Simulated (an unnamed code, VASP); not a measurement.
# Cross-check of BAs (honeycomb BAs 6 layers, AA') between VASP and the unnamed code, part 2 of 2

Wanted: the spread between two codes on one cell, functional and k mesh. Of the first pair: The structure shown is the start of the unnamed-code relaxation below; VASP solves that cell, so the two are compared at the walk's first step.

VASP 6.6.1 and the unnamed code.

So far: The starting structure; the unnamed code: relaxation, PBE with D3(BJ).

## (3) VASP: single point, PBE with D3(BJ), start cell, pair 1

Level of this step: PBE with D3(BJ); plane waves and PAW (As, B) (VASP).

The same cell, functional, mesh and smearing now go to VASP, with its own data sets.

Lines of VASP's logs that name or quote its potential files are left out.

Contents of INCAR:

```
SYSTEM = BAs
PREC = Accurate
ENCUT = 420
EDIFF = 1E-06
NELM = 120
ISMEAR = -1
SIGMA = 0.05
LREAL = .FALSE.
ALGO = Normal
GGA = PE
IVDW = 12
NBANDS = 36
LORBIT = 11
LWAVE = .FALSE.
LCHARG = .FALSE.
ISIF = 2
LDIPOL = .TRUE.
IDIPOL = 3
DIPOL = 0.5 0.5 0.5
LVHAR = .TRUE.
LASPH = .TRUE.
GGA_COMPAT = .FALSE.
NELMDL = -8
KPAR = 2
```

Contents of POSCAR:

```
BAs
1.0
    3.3900000000      0.0000000000      0.0000000000
   -1.6950000000      2.9358260000      0.0000000000
    0.0000000000      0.0000000000     61.0000000000
As B
6 6
Direct
    0.6666667234      0.3333334469      0.3770491803
    0.3333333901      0.6666667802      0.4262295082
    0.6666667234      0.3333334469      0.4754098361
    0.3333333901      0.6666667802      0.5245901639
    0.6666667234      0.3333334469      0.5737704918
    0.3333333901      0.6666667802      0.6229508197
    0.3333333901      0.6666667802      0.3770491803
    0.6666667234      0.3333334469      0.4262295082
    0.3333333901      0.6666667802      0.4754098361
    0.6666667234      0.3333334469      0.5245901639
    0.3333333901      0.6666667802      0.5737704918
    0.6666667234      0.3333334469      0.6229508197
```

Contents of KPOINTS:

```
Automatic mesh
0
Gamma
12 12 1
0 0 0
```

Potentials, in the order of the species: As and B (PBE family, release 64).

Launch:

```bash
> mpirun -np 2 vasp_std
```

Numbers of over 12 decimals in the logs are rounded to 6 here.

Log:

```text
[banner, memory and clock lines left out]
running    2 mpi-ranks, on    1 nodes
 distrk:  each k-point on    1 cores,    2 groups
 distr:  one band on    1 cores,    1 groups

 POSCAR found type information on POSCAR AsB
 POSCAR found :  2 types and      12 ions
 LDA part: xc-table for (Slater+PW92), standard interpolation
|                                                                             |
|           W    W    AA    RRRRR   N    N  II  N    N   GGGG   !!!           |
|           W    W   A  A   R    R  NN   N  II  NN   N  G    G  !!!           |
|           W    W  A    A  R    R  N N  N  II  N N  N  G       !!!           |
|           W WW W  AAAAAA  RRRRR   N  N N  II  N  N N  G  GGG   !            |
|           WW  WW  A    A  R   R   N   NN  II  N   NN  G    G                |
|           W    W  A    A  R    R  N    N  II  N    N   GGGG   !!!           |
|                                                                             |
|     One of the lattice vectors is very long (>50 A), but AMIN is rather     |
|     large. This can spoil convergence since charge sloshing might occur     |
|     along the long lattice vector. If problems with convergence are         |
|     observed, try to decrease AMIN to a smaller value (e.g. 0.01).          |
|     Note: This warning only applies if the self-consistency cycle is        |
|     used.                                                                   |
|                                                                             |

 POSCAR, INCAR and KPOINTS ok, starting setup
 FFT: planning ... GRIDC
 FFT: planning ... GRID_SOFT
 FFT: planning ... GRID
 WAVECAR not read
 entering main loop
       N       E                     dE             d eps       ncg     rms          rms(c)
DAV:   1     0.313161246398E+03    0.31316E+03   -0.14168E+04  1408   0.822E+02
DAV:   2    -0.262892726878E+02   -0.33945E+03   -0.32346E+03  1988   0.183E+02
DAV:   3    -0.647697442394E+02   -0.38480E+02   -0.37910E+02  1736   0.688E+01
DAV:   4    -0.657846711449E+02   -0.10149E+01   -0.10089E+01  1796   0.125E+01
DAV:   5    -0.658168905700E+02   -0.32219E-01   -0.32177E-01  1900   0.198E+00
DAV:   6    -0.658178688369E+02   -0.97827E-03   -0.97803E-03  1888   0.345E-01
DAV:   7    -0.658179069109E+02   -0.38074E-04   -0.38071E-04  1928   0.584E-02
DAV:   8    -0.658179087702E+02   -0.18593E-05   -0.18593E-05  1684   0.110E-02    0.123E+01
DAV:   9    -0.623939740883E+02    0.34239E+01   -0.76765E+00  1512   0.101E+01    0.609E+00
DAV:  10    -0.621303299019E+02    0.26364E+00   -0.57760E-01  1700   0.354E+00    0.282E+00
DAV:  11    -0.621072319425E+02    0.23098E-01   -0.32700E-01  1772   0.378E+00    0.960E-01
DAV:  12    -0.620531880950E+02    0.54044E-01   -0.20666E-01  1736   0.386E+00    0.409E-01
DAV:  13    -0.620453415988E+02    0.78465E-02   -0.38008E-02  1644   0.143E+00    0.321E-01
DAV:  14    -0.620467032916E+02   -0.13617E-02   -0.14283E-02  1720   0.496E-01    0.221E-01
[...]
DAV:  21    -0.620472376004E+02   -0.10009E-03   -0.19629E-05  1624   0.164E-02    0.519E-02
DAV:  22    -0.620472657471E+02   -0.28147E-04   -0.48338E-06  1652   0.818E-03    0.410E-02
DAV:  23    -0.620472843918E+02   -0.18645E-04   -0.46800E-06  1616   0.928E-03    0.218E-02
DAV:  24    -0.620472910015E+02   -0.66098E-05   -0.16588E-06  1148   0.541E-03    0.138E-02
DAV:  25    -0.620473039432E+02   -0.12942E-04   -0.38017E-06  1668   0.760E-03    0.684E-03
DAV:  26    -0.620473187895E+02   -0.14846E-04   -0.31563E-06  1620   0.685E-03    0.194E-02
DAV:  27    -0.620473226426E+02   -0.38531E-05   -0.33979E-07   952   0.277E-03    0.159E-02
DAV:  28    -0.620473230201E+02   -0.37753E-06   -0.10216E-06  1040   0.414E-03
   1 F= -.65342205E+02 E0= -.65328657E+02  d E =-.270968E-01
```

Parts of OUTCAR (step 3):

```text
ion  position               nearest neighbor table
   1  0.667  0.333  0.377-   7 1.96   7 1.96   7 1.96
   2  0.333  0.667  0.426-   8 1.96   8 1.96   8 1.96
   3  0.667  0.333  0.475-   9 1.96   9 1.96   9 1.96
   4  0.333  0.667  0.525-  10 1.96  10 1.96  10 1.96
   5  0.667  0.333  0.574-  11 1.96  11 1.96  11 1.96
   6  0.333  0.667  0.623-  12 1.96  12 1.96  12 1.96
   7  0.333  0.667  0.377-   1 1.96   1 1.96   1 1.96
   8  0.667  0.333  0.426-   2 1.96   2 1.96   2 1.96
   9  0.333  0.667  0.475-   3 1.96   3 1.96   3 1.96
  10  0.667  0.333  0.525-   4 1.96   4 1.96   4 1.96
  11  0.333  0.667  0.574-   5 1.96   5 1.96   5 1.96
  12  0.667  0.333  0.623-   6 1.96   6 1.96   6 1.96

  LATTYP: Found a hexagonal cell.
 ALAT       =     3.3900000000
 C/A-ratio  =    17.9941002950

 Subroutine GETGRP returns: Found 12 space group operations
 (whereof 12 operations were pure point group operations)

The static configuration has the point symmetry D_3d.

 Found     19 irreducible k-points:

   k-points           NKPTS =     19   k-points in BZ     NKDIM =     19   number of bands    NBANDS=     36

   dimension x,y,z NGX =    24 NGY =   24 NGZ =  420
   dimension x,y,z NGXF=    48 NGYF=   48 NGZF=  840

   ENCUT  =  420.0 eV  30.87 Ry    5.56 a.u.   5.66  5.66101.93*2*pi/ulx,y,z

   NELECT =      48.0000    total number of electrons

 k-points in reciprocal lattice and weights: Automatic mesh
   0.00000000  0.00000000  0.00000000       0.007
   0.08333333  0.00000000  0.00000000       0.042
   0.16666667  0.00000000  0.00000000       0.042
   0.25000000  0.00000000  0.00000000       0.042
   0.33333333  0.00000000  0.00000000       0.042
   0.41666667  0.00000000  0.00000000       0.042
   0.50000000  0.00000000  0.00000000       0.021
   0.08333333  0.08333333  0.00000000       0.042
   0.16666667  0.08333333  0.00000000       0.083
[...]
0.33333333  0.25000000  0.00000000       0.083
   0.33333333  0.33333333  0.00000000       0.014

 dipolmoment           0.000000      0.000000     -0.000000 electrons x Angstroem

 average (electrostatic) potential at core
       1 -56.7561       2 -56.9136       3 -56.9559       4 -56.9559       5 -56.9136
       6 -56.7561       7 -35.2575       8 -35.4116       9 -35.3846      10 -35.3846
      11 -35.4116      12 -35.2575

 E-fermi :  -1.5481

 k-point     1 :       0.0000    0.0000    0.0000
  band No.  band energies     occupation
    ...
     20      -3.5820      2.00000
     21      -3.5820      2.00000
     22      -3.5251      2.00000
     23      -3.5251      2.00000
     24      -2.8278      2.00000
     25       0.1806      0.00000
     26       0.4054      0.00000
     27       0.7525      0.00000
     28       1.2263      0.00000
     29       1.7829      0.00000
    ...

 k-point     2 :       0.0833    0.0000    0.0000
  band No.  band energies     occupation
    ...
     20      -3.9430      2.00000
     21      -3.9030      2.00000
     22      -3.7866      2.00000
     23      -3.7267      2.00000
     24      -2.7246      2.00000
     25       0.5543      0.00000
     26       0.7448      0.00000
     27       1.0262      0.00000
     28       1.3815      0.00000
     29       1.7148      0.00000
    ...

 k-point     3 :       0.1667    0.0000    0.0000
  band No.  band energies     occupation
    ...
     20      -4.4263      2.00000
     21      -4.2629      2.00000
     22      -4.1977      2.00000
     23      -3.6041      2.00000
     24      -2.4250      2.00000
     25       0.4371      0.00000
     26       0.6264      0.00000
     27       0.8901      0.00000
     28       1.1861      0.00000
     29       1.4180      0.00000
    ...

 Edisp (eV)   -3.29488

  Total      -0.00654    -0.00654     5.75334     0.00000    -0.00000     0.00000
  in kB      -0.01727    -0.01727    15.18345     0.00000    -0.00000     0.00000
  external pressure =        5.05 kB  Pullay stress =        0.00 kB

  energy-cutoff  :      420.00
  volume of cell :      607.10
      direct lattice vectors                 reciprocal lattice vectors
     3.390000000  0.000000000  0.000000000     0.294985251  0.170309821  0.000000000
    -1.695000000  2.935826000  0.000000000     0.000000000  0.340619642  0.000000000
     0.000000000  0.000000000 61.000000000     0.000000000  0.000000000  0.016393443

 POSITION                                       TOTAL-FORCE (eV/Angst)
 -----------------------------------------------------------------------------------
      1.69500      0.97861     23.00000         0.000000      0.000000     -0.443323
      0.00000      1.95722     26.00000         0.000000      0.000000      0.169956
      1.69500      0.97861     29.00000         0.000000     -0.000000     -0.085400
      0.00000      1.95722     32.00000        -0.000000      0.000000      0.085400
      1.69500      0.97861     35.00000        -0.000000     -0.000000     -0.169956
      0.00000      1.95722     38.00000        -0.000000      0.000000      0.443323
      0.00000      1.95722     23.00000         0.000000      0.000000     -0.068905
      1.69500      0.97861     26.00000        -0.000000     -0.000000      0.101459
      0.00000      1.95722     29.00000         0.000000      0.000000     -0.093203
      1.69500      0.97861     32.00000        -0.000000     -0.000000      0.093203
      0.00000      1.95722     35.00000         0.000000      0.000000     -0.101459
      1.69500      0.97861     38.00000        -0.000000      0.000000      0.068905
 -----------------------------------------------------------------------------------
    total drift:                                0.000000     -0.000427     -0.000000

  FREE ENERGIE OF THE ION-ELECTRON SYSTEM (eV)
  ---------------------------------------------------
  free  energy   TOTEN  =       -65.3422051127 eV

  energy  without entropy=      -65.3151083359  energy(sigma->0) =      -65.32865672

 vacuum level on the upper side and lower side of the slab         2.967         2.967

 total charge
# of ion       s       p       d       tot
------------------------------------------
    1        1.169   1.696   0.077   2.942
    2        1.172   1.688   0.084   2.944
    3        1.173   1.684   0.084   2.940
    4        1.173   1.684   0.084   2.940
    5        1.172   1.688   0.084   2.944
    6        1.169   1.696   0.077   2.942
    7        0.681   1.154   0.000   1.836
    8        0.683   1.155   0.000   1.838
    9        0.682   1.159   0.000   1.841
   10        0.682   1.159   0.000   1.841
   11        0.683   1.155   0.000   1.838
   12        0.681   1.154   0.000   1.836
--------------------------------------------------
tot         11.120  17.071   0.490  28.681

[... 3 further parts left out ...]
```

## (4) Side by side

Known differences besides the potentials themselves: the unnamed code cuts the interaction across the vacuum, VASP repeats the sheet with a dipole correction (LDIPOL); the data sets hold 108 valence electrons in the unnamed code (on its default PAW (the set named soft_2) files) and 48 in VASP. Total energies have different zeros and are not compared.

Forces on 8 of the 12 atoms, those with the largest forces and the largest differences (eV/Å; atoms numbered as in POSCAR):

| atom | unnamed code x, y, z | VASP x, y, z |
| --- | --- | --- |
| As1 | 0.000, 0.000, -0.445 | 0.000, 0.000, -0.443 |
| As2 | 0.000, 0.000, 0.170 | 0.000, 0.000, 0.170 |
| As5 | 0.000, 0.000, -0.170 | 0.000, 0.000, -0.170 |
| As6 | 0.000, 0.000, 0.445 | 0.000, 0.000, 0.443 |
| B7 | 0.000, 0.000, -0.067 | 0.000, 0.000, -0.069 |
| B8 | 0.000, 0.000, 0.101 | 0.000, 0.000, 0.101 |
| B9 | 0.000, 0.000, -0.094 | 0.000, 0.000, -0.093 |
| B11 | 0.000, 0.000, -0.101 | 0.000, 0.000, -0.101 |

The forces differ by 0.6 meV/Å r.m.s., which is 0.5 % of the r.m.s. force of 0.119 eV/Å (both taken over all components). Where the cell holds vacuum, a pressure given here is an average over it and none of the material.

## (5) the unnamed code: relaxation, PBE with D3(BJ)

This run makes the geometry at which the two programs are then compared.

The structure compared here is the end of the unnamed-code relaxation.

This is the run of step 2 again, met here at its other cell.

## (6) VASP: single point, PBE with D3(BJ), relaxed cell, pair 2

The same cell, functional, mesh and smearing now go to VASP, with its own data sets.

INCAR is that of step 3.

Contents of POSCAR:

```
BAs
1.0
    3.3612338773      0.0000000000      0.0000000000
   -1.6806169387      2.9109139258      0.0000000000
    0.0000000000      0.0000000000     61.0000000018
As B
6 6
Direct
    0.6666666666      0.3333333332      0.3803259219
    0.3333333332      0.6666666666      0.4261076003
    0.6666666666      0.3333333332      0.4722355474
    0.3333333332      0.6666666666      0.5277644526
    0.6666666666      0.3333333332      0.5738923997
    0.3333333332      0.6666666666      0.6196740781
    0.3333333332      0.6666666666      0.3907352954
    0.6666666666      0.3333333332      0.4369260806
    0.3333333332      0.6666666666      0.4812808169
    0.6666666666      0.3333333332      0.5187191831
    0.3333333332      0.6666666666      0.5630739194
    0.6666666666      0.3333333332      0.6092647046
```

KPOINTS is that of step 3.

Launch:

```bash
> mpirun -np 2 vasp_std
```

Log:

```text
[banner, memory and clock lines left out]
running    2 mpi-ranks, on    1 nodes
[...]
LDA part: xc-table for (Slater+PW92), standard interpolation
 [... a notice as in an earlier step ...]

 POSCAR, INCAR and KPOINTS ok, starting setup
[...]
entering main loop
       N       E                     dE             d eps       ncg     rms          rms(c)
DAV:   1     0.314428993241E+03    0.31443E+03   -0.14214E+04  1416   0.824E+02
DAV:   2    -0.286998658540E+02   -0.34313E+03   -0.32796E+03  2036   0.185E+02
DAV:   3    -0.662103412628E+02   -0.37510E+02   -0.36835E+02  1700   0.682E+01
DAV:   4    -0.672398181830E+02   -0.10295E+01   -0.10246E+01  1952   0.125E+01
[...]
DAV:  29    -0.637973355311E+02   -0.21896E-05   -0.35771E-08  1052   0.502E-04    0.296E-04
DAV:  30    -0.637973373456E+02   -0.18146E-05   -0.26750E-08  1052   0.358E-04    0.199E-04
DAV:  31    -0.637973376612E+02   -0.31557E-06   -0.71564E-09   952   0.243E-04
   1 F= -.67228106E+02 E0= -.67205470E+02  d E =-.452721E-01
```

Parts of OUTCAR (step 6):

```text
 Edisp (eV)   -3.43077

  Total       0.76221     0.76221     0.38938    -0.00000     0.00000     0.00000
  in kB       2.04610     2.04610     1.04526    -0.00000     0.00000     0.00000
  external pressure =        1.71 kB  Pullay stress =        0.00 kB

 POSITION                                       TOTAL-FORCE (eV/Angst)
 -----------------------------------------------------------------------------------
      1.68062      0.97030     23.19988         0.000000     -0.000000     -0.042788
     -0.00000      1.94061     25.99256        -0.000000     -0.000000     -0.019359
      1.68062      0.97030     28.80637        -0.000000     -0.000000     -0.016442
     -0.00000      1.94061     32.19363         0.000000      0.000000      0.016442
      1.68062      0.97030     35.00744        -0.000000     -0.000000      0.019359
     -0.00000      1.94061     37.80012        -0.000000      0.000000      0.042788
     -0.00000      1.94061     23.83485        -0.000000     -0.000000      0.014792
      1.68062      0.97030     26.65249         0.000000     -0.000000      0.018971
     -0.00000      1.94061     29.35813         0.000000     -0.000000      0.040038
      1.68062      0.97030     31.64187        -0.000000      0.000000     -0.040038
     -0.00000      1.94061     34.34751        -0.000000      0.000000     -0.018971
      1.68062      0.97030     37.16515         0.000000      0.000000     -0.014792
 -----------------------------------------------------------------------------------
    total drift:                                0.000000      0.000000      0.000000

  FREE ENERGIE OF THE ION-ELECTRON SYSTEM (eV)
  ---------------------------------------------------
  free  energy   TOTEN  =       -67.2281058622 eV

  energy  without entropy=      -67.1828337662  energy(sigma->0) =      -67.20546981

[... 1 part as in an earlier step ...]

[... 2 further parts left out ...]
[key lines of the parts left out:]
E-fermi :  -2.1806
```

## (7) Comparison

What differs besides the data sets and the points named for the pairs above, as far as they apply: the data sets hold 108 valence electrons in the unnamed code (on its default PAW (the set named soft_2) files) and 48 in VASP. Total energies have different zeros and are not compared.

The largest component of a force difference here is 43 meV/Å. Where the cell holds vacuum, a pressure given here is an average over it and none of the material.

## (8) Further runs

Further runs change the set-up of one program: the unnamed code's method, potentials or start, or VASP's data sets, cutoff or form of LDA. The table gives that difference for each run.

| run | r.m.s. force difference (meV/Å) |
| --- | --- |
| as above | 15 |
| VASP with the data sets As_d and B and a cutoff of 520 eV | 6.6 |

## (9) Results

| Item | Value |
| --- | --- |
| r.m.s. force difference (single point, PBE with D3(BJ), start cell, pair 1) | 0.6 meV/Å |
| r.m.s. force difference (single point, PBE with D3(BJ), relaxed cell, pair 2) | 15 meV/Å |

What this shows: The r.m.s. force difference is 15 meV/Å (single point, PBE with D3(BJ), relaxed cell, pair 2), beyond the 12 meV/Å picked in this series as the mark of a large difference. The data sets hold unlike numbers of valence electrons (108 in the unnamed code and 48 in VASP), so part of the differences may come from the potentials. Single point, PBE with D3(BJ), relaxed cell, pair 2, VASP with the data sets As_d and B and a cutoff of 520 eV: r.m.s. force difference goes from 15 to 6.6 meV/Å. How closely two codes agree says nothing of how well the functional describes the real material.

[Lines on the potential files, build, host, timing and source positions are cut from VASP's logs without a mark.]

[Logs are printed without paths, hosts, clocks, repeated set-up lines and the standing remarks that a program may print on its own settings, such as how far it seeks lower states.]

[Hosts, paths, dates, database ids (printed as entryN), source tags and the programs' standing remarks are cut or masked in the printed files.]

[VASP runs that did not converge can be left out without a line of their own.]
